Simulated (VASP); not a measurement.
Level of theory: LDA (Ceperley-Alder, Perdew-Zunger), VASP's LDA PAW potentials (set 64) (plane waves; VASP 6.6.1).

A VASP calculation is set up with these files.

### KPOINTS
```
Automatic mesh
0
Gamma
6 6 6
0 0 0
```

**INCAR**
```
# general
SYSTEM   = Na2S
PREC     = Accurate
ENCUT    = 400   # plane-wave cut-off (eV)
LREAL    = F
LASPH    = T

# electronic loop
EDIFF    = 1E-8
NELM     = 100
ALGO     = Normal   # blocked Davidson

# smearing
ISMEAR   = 0   # Gaussian
SIGMA    = 0.01   # width (eV)

# ions
IBRION   = 8   # DFPT with symmetry
NSW      = 1   # most ionic steps

# output
LWAVE    = F
LCHARG   = F

# other
LEPSILON = T
```

File POSCAR:
```
Na2S
1
    0.0000000000     3.1833606371     3.1833606371
    3.1833606371     0.0000000000     3.1833606371
    3.1833606371     3.1833606371     0.0000000000
Na S
2 1
Direct
  0.2500000000   0.2500000000   0.2500000000
  0.7500000000   0.7500000000   0.7500000000
  0.0000000000   0.0000000000   1.0000000000
```

POTCAR, in this order: Na_pv S (LDA.64 set). Program: vasp_std.

The run wrote:

OSZICAR:
```
...
RMM:   1    -0.364957327788E+00   -0.36496E+00   -0.85294E-01   634   0.609E+00
RMM:   2    -0.429389975017E+00   -0.64433E-01   -0.39144E-02   870   0.114E+00
RMM:   3    -0.429476934534E+00   -0.86960E-04   -0.10276E-03   810   0.195E-01
RMM:   4    -0.429481450015E+00   -0.45155E-05   -0.48053E-05   809   0.458E-02
RMM:   5    -0.429482054713E+00   -0.60470E-06   -0.28238E-06   831   0.981E-03
RMM:   6    -0.429482070436E+00   -0.15722E-07   -0.12394E-07   828   0.252E-03
RMM:   7    -0.429482074198E+00   -0.37620E-08   -0.12468E-08   783   0.714E-04
 Linear response to external field, progress :
  Direction:   1
       N       E                     dE             d eps       ncg     rms          rms(c)
RMM:   1    -0.442455650616E+00   -0.44246E+00   -0.98695E-01  1207   0.644E+00
RMM:   2    -0.549547758200E+00   -0.10709E+00   -0.53445E-02  1637   0.126E+00    0.148E+00
RMM:   3    -0.488989217727E+00    0.60559E-01   -0.87683E-02  1398   0.114E+00    0.697E-01
RMM:   4    -0.498841722006E+00   -0.98525E-02   -0.76666E-02  1507   0.106E+00    0.221E-01
RMM:   5    -0.513674892520E+00   -0.14833E-01   -0.49860E-03  1529   0.423E-01    0.881E-02
RMM:   6    -0.512994403785E+00    0.68049E-03   -0.25062E-04  1437   0.933E-02    0.551E-02
RMM:   7    -0.512602175785E+00    0.39223E-03   -0.49093E-04  1500   0.810E-02    0.135E-02
RMM:   8    -0.513044071311E+00   -0.44190E-03    0.18356E-05  1394   0.209E-02    0.198E-03
RMM:   9    -0.513023974478E+00    0.20097E-04   -0.65263E-06  1641   0.594E-03    0.253E-03
RMM:  10    -0.513038548478E+00   -0.14574E-04   -0.22792E-06  1456   0.430E-03    0.615E-04
RMM:  11    -0.513033572755E+00    0.49757E-05    0.22004E-06  1439   0.130E-03    0.277E-04
RMM:  12    -0.513031752310E+00    0.18204E-05    0.39992E-07  1606   0.583E-04    0.808E-05
RMM:  13    -0.513031469320E+00    0.28299E-06    0.58836E-07  1128   0.167E-04    0.423E-06
 Linear response to external field, progress :
  Direction:   2
       N       E                     dE             d eps       ncg     rms          rms(c)
RMM:   1    -0.435564573630E+00   -0.43556E+00   -0.91804E-01  1204   0.645E+00
RMM:   2    -0.549559041985E+00   -0.11399E+00   -0.55482E-02  1637   0.127E+00    0.149E+00
RMM:   3    -0.488984664232E+00    0.60574E-01   -0.87577E-02  1400   0.114E+00    0.696E-01
RMM:   4    -0.498916265622E+00   -0.99316E-02   -0.77938E-02  1506   0.107E+00    0.221E-01
RMM:   5    -0.513769097845E+00   -0.14853E-01   -0.51064E-03  1532   0.427E-01    0.901E-02
RMM:   6    -0.513014374804E+00    0.75472E-03   -0.29779E-04  1430   0.976E-02    0.533E-02
RMM:   7    -0.512599820826E+00    0.41455E-03   -0.49854E-04  1520   0.814E-02    0.123E-02
RMM:   8    -0.513051670369E+00   -0.45185E-03   -0.18575E-06  1380   0.207E-02    0.171E-03
RMM:   9    -0.513025311771E+00    0.26359E-04   -0.64982E-08  1613   0.570E-03    0.247E-03
RMM:  10    -0.513039031238E+00   -0.13719E-04   -0.17170E-06  1484   0.386E-03    0.550E-04
RMM:  11    -0.513033697150E+00    0.53341E-05    0.88355E-07  1451   0.112E-03    0.286E-04
RMM:  12    -0.513031596151E+00    0.21010E-05   -0.55972E-07  1578   0.554E-04    0.713E-05
RMM:  13    -0.513031470878E+00    0.12527E-06    0.37756E-07  1110   0.152E-04    0.588E-06
 Linear response to external field, progress :
  Direction:   3
       N       E                     dE             d eps       ncg     rms          rms(c)
RMM:   1    -0.434485724142E+00   -0.43449E+00   -0.90725E-01  1203   0.645E+00
RMM:   2    -0.549559554582E+00   -0.11507E+00   -0.54911E-02  1633   0.127E+00    0.149E+00
RMM:   3    -0.488984848963E+00    0.60575E-01   -0.87545E-02  1399   0.114E+00    0.696E-01
RMM:   4    -0.498918990431E+00   -0.99341E-02   -0.77947E-02  1508   0.107E+00    0.221E-01
RMM:   5    -0.513768611978E+00   -0.14850E-01   -0.51107E-03  1531   0.427E-01    0.902E-02
RMM:   6    -0.513016004387E+00    0.75261E-03   -0.29635E-04  1428   0.975E-02    0.535E-02
RMM:   7    -0.512601088198E+00    0.41492E-03   -0.49715E-04  1521   0.813E-02    0.123E-02
RMM:   8    -0.513051746427E+00   -0.45066E-03   -0.54325E-06  1381   0.206E-02    0.170E-03
RMM:   9    -0.513025180682E+00    0.26566E-04    0.57740E-06  1618   0.568E-03    0.249E-03
RMM:  10    -0.513039151656E+00   -0.13971E-04   -0.30317E-06  1481   0.390E-03    0.555E-04
RMM:  11    -0.513033696934E+00    0.54547E-05    0.12912E-06  1437   0.113E-03    0.285E-04
RMM:  12    -0.513031653426E+00    0.20435E-05   -0.48201E-07  1581   0.558E-04    0.738E-05
RMM:  13    -0.513031514471E+00    0.13896E-06    0.66915E-07  1114   0.152E-04    0.695E-06
 Linear response DOF=           2
 Linear response progress:
  Degree of freedom:   1/  2
       N       E                     dE             d eps       ncg     rms          rms(c)
RMM:   1    -0.157512813022E+00   -0.15751E+00   -0.28688E-01  1343   0.690E+00
RMM:   2    -0.161561103458E+00   -0.40483E-02   -0.22304E-02  2082   0.132E+00    0.223E-02
RMM:   3    -0.161670220170E+00   -0.10912E-03   -0.48085E-04  2165   0.235E-01    0.105E-02
RMM:   4    -0.161679850164E+00   -0.96300E-05   -0.94310E-05  2655   0.103E-01    0.385E-03
RMM:   5    -0.161675927647E+00    0.39225E-05   -0.30021E-06  2389   0.160E-02    0.187E-03
RMM:   6    -0.161669879725E+00    0.60479E-05   -0.82458E-07  2566   0.733E-03    0.707E-04
RMM:   7    -0.161670608872E+00   -0.72915E-06   -0.11563E-07  2547   0.240E-03    0.201E-04
RMM:   8    -0.161669528338E+00    0.10805E-05    0.20150E-08  2530   0.103E-03    0.142E-04
RMM:   9    -0.161669509692E+00    0.18646E-07   -0.83650E-08  2590   0.539E-04    0.159E-05
RMM:  10    -0.161669479528E+00    0.30165E-07   -0.53661E-08  2644   0.248E-04    0.155E-05
RMM:  11    -0.161669451012E+00    0.28516E-07   -0.40064E-08  2633   0.136E-04    0.544E-06
RMM:  12    -0.161669455138E+00   -0.41258E-08   -0.12392E-08  2794   0.646E-05    0.379E-06
 Linear response progress:
  Degree of freedom:   2/  2
       N       E                     dE             d eps       ncg     rms          rms(c)
RMM:   1    -0.108917117211E+00   -0.10892E+00    0.56825E-02  1625   0.176E+00
RMM:   2    -0.109579719804E+00   -0.66260E-03   -0.15774E-03  1416   0.281E-01    0.832E-02
RMM:   3    -0.110007101017E+00   -0.42738E-03   -0.31240E-04  1416   0.980E-02    0.384E-02
RMM:   4    -0.110504590556E+00   -0.49749E-03   -0.20146E-04  1385   0.655E-02    0.174E-02
RMM:   5    -0.110461779653E+00    0.42811E-04   -0.14572E-05  1519   0.239E-02    0.698E-03
RMM:   6    -0.110466331810E+00   -0.45522E-05   -0.48233E-07  1548   0.525E-03    0.646E-03
RMM:   7    -0.110498404314E+00   -0.32073E-04   -0.12905E-06  1313   0.481E-03    0.164E-03
RMM:   8    -0.110488408756E+00    0.99956E-05   -0.14651E-07  1385   0.156E-03    0.644E-04
RMM:   9    -0.110483436520E+00    0.49722E-05   -0.46015E-07  1370   0.746E-04    0.152E-04
RMM:  10    -0.110484184405E+00   -0.74788E-06   -0.32788E-06  1565   0.256E-04    0.530E-05
RMM:  11    -0.110484262203E+00   -0.77798E-07    0.58973E-08  1569   0.619E-05    0.476E-05
RMM:  12    -0.110484580599E+00   -0.31840E-06    0.74648E-08  1421   0.531E-05    0.102E-05
RMM:  13    -0.110484585630E+00   -0.50305E-08    0.56630E-07  1462   0.136E-05    0.696E-06
RMM:  14    -0.110484573633E+00    0.11997E-07    0.14045E-07  1154   0.387E-06    0.175E-06
RMM:  15    -0.110484574601E+00   -0.96869E-09    0.15391E-08   724   0.171E-06    0.844E-07
 Linear response finished
```

### OUTCAR
```
------------------------ aborting loop because EDIFF is reached ----------------------------------------

 HEAD OF MICROSCOPIC STATIC DIELECTRIC TENSOR (INDEPENDENT PARTICLE, excluding Hartree and local field effects)
 ------------------------------------------------------
           4.083214     0.000000    -0.000000
          -0.000000     4.083214     0.000000
           0.000000     0.000000     4.083214
 ------------------------------------------------------

 MACROSCOPIC STATIC DIELECTRIC TENSOR (including local field effects in DFT)
 ------------------------------------------------------
           3.614693     0.000000    -0.000000
           0.000000     3.614693     0.000000
          -0.000000     0.000000     3.614693
 ------------------------------------------------------

 PIEZOELECTRIC TENSOR (including local field effects)  for field in x, y, z        (e  Angst)
          XX          YY          ZZ          XY          YZ          ZX
  --------------------------------------------------------------------------------
  x     0.00000     0.00000     0.00000     0.00000     0.00000     0.00000
  y     0.00000     0.00000     0.00000     0.00000     0.00000     0.00000
  z     0.00000     0.00000     0.00000     0.00000     0.00000     0.00000

 PIEZOELECTRIC TENSOR (including local field effects)  for field in x, y, z        (C/m^2)
          XX          YY          ZZ          XY          YZ          ZX
  --------------------------------------------------------------------------------
  x     0.00000     0.00000     0.00000     0.00000     0.00000     0.00000
  y     0.00000     0.00000     0.00000     0.00000     0.00000     0.00000
  z     0.00000     0.00000     0.00000     0.00000     0.00000     0.00000

 BORN EFFECTIVE CHARGES (including local field effects) (in |e|, cummulative output)
 ---------------------------------------------------------------------------------
 ion    1
    1     0.93815     0.00000     0.00000
    2    -0.00000     0.93815     0.00000
    3     0.00000    -0.00000     0.93815
 ion    2
    1     0.93815     0.00000     0.00000
    2    -0.00000     0.93815     0.00000
    3    -0.00000     0.00000     0.93815
 ion    3
    1    -1.87630    -0.00000    -0.00000
    2    -0.00000    -1.87630    -0.00000
    3    -0.00000     0.00000    -1.87630

   1 f  =    6.733080 THz    42.305192 2PiTHz  224.591388 cm-1    27.845771 meV
             X         Y         Z           dx          dy          dz
      1.591680  1.591680  1.591680     0.404616    0.205072    0.000000
      4.775041  4.775041  4.775041     0.404616    0.205072   -0.000000
      0.000000  0.000000  0.000000    -0.684247   -0.346797    0.000000

   2 f  =    6.733080 THz    42.305192 2PiTHz  224.591388 cm-1    27.845771 meV
             X         Y         Z           dx          dy          dz
      1.591680  1.591680  1.591680     0.000000    0.000000   -0.453617
      4.775041  4.775041  4.775041     0.000000    0.000000   -0.453617
      0.000000  0.000000  0.000000     0.000000    0.000000    0.767113

   3 f  =    6.733080 THz    42.305192 2PiTHz  224.591388 cm-1    27.845771 meV
             X         Y         Z           dx          dy          dz
      1.591680  1.591680  1.591680     0.205072   -0.404616    0.000000
      4.775041  4.775041  4.775041     0.205072   -0.404616   -0.000000
      0.000000  0.000000  0.000000    -0.346797    0.684247    0.000000

   4 f  =    6.029979 THz    37.887475 2PiTHz  201.138445 cm-1    24.937978 meV
             X         Y         Z           dx          dy          dz
      1.591680  1.591680  1.591680    -0.013016   -0.706987    0.000000
      4.775041  4.775041  4.775041     0.013016    0.706987   -0.000000
      0.000000  0.000000  0.000000    -0.000000    0.000000    0.000000

   5 f  =    6.029979 THz    37.887475 2PiTHz  201.138445 cm-1    24.937978 meV
             X         Y         Z           dx          dy          dz
      1.591680  1.591680  1.591680    -0.706987    0.013016    0.000000
      4.775041  4.775041  4.775041     0.706987   -0.013016   -0.000000
      0.000000  0.000000  0.000000    -0.000000    0.000000    0.000000

   6 f  =    6.029979 THz    37.887475 2PiTHz  201.138445 cm-1    24.937978 meV
             X         Y         Z           dx          dy          dz
      1.591680  1.591680  1.591680    -0.000000    0.000000    0.707107
      4.775041  4.775041  4.775041    -0.000000   -0.000000   -0.707107
      0.000000  0.000000  0.000000     0.000000   -0.000000    0.000000

   7 f/i=    0.004634 THz     0.029118 2PiTHz    0.154581 cm-1     0.019166 meV
             X         Y         Z           dx          dy          dz
      1.591680  1.591680  1.591680     0.536534   -0.079764   -0.000000
      4.775041  4.775041  4.775041     0.536534   -0.079764    0.000000
      0.000000  0.000000  0.000000     0.634538   -0.094334    0.000000

   8 f/i=    0.004634 THz     0.029118 2PiTHz    0.154581 cm-1     0.019166 meV
             X         Y         Z           dx          dy          dz
      1.591680  1.591680  1.591680     0.000000    0.000000    0.542431
      4.775041  4.775041  4.775041     0.000000    0.000000    0.542431
      0.000000  0.000000  0.000000     0.000000    0.000000    0.641512

   9 f/i=    0.004634 THz     0.029118 2PiTHz    0.154581 cm-1     0.019166 meV
             X         Y         Z           dx          dy          dz
      1.591680  1.591680  1.591680     0.079764    0.536534   -0.000000
      4.775041  4.775041  4.775041     0.079764    0.536534   -0.000000
      0.000000  0.000000  0.000000     0.094334    0.634538    0.000000

 MACROSCOPIC STATIC DIELECTRIC TENSOR IONIC CONTRIBUTION
 ------------------------------------------------------
           2.818313     0.000000     0.000000
           0.000000     2.818313    -0.000000
           0.000000    -0.000000     2.818313
 ------------------------------------------------------

 ELASTIC MODULI CONTR FROM IONIC RELAXATION (kBar)
 Direction    XX          YY          ZZ          XY          YZ          ZX
 --------------------------------------------------------------------------------
 XX          -0.0000      0.0000      0.0000      0.0000      0.0000      0.0000
...
```
(Selected blocks of OUTCAR.)

The dielectric response may not be converged in the k-mesh; for small gaps it tends to come out too large.

The compound is Na2S in the antifluorite structure. It was relaxed first, which changed the volume by -8 %.
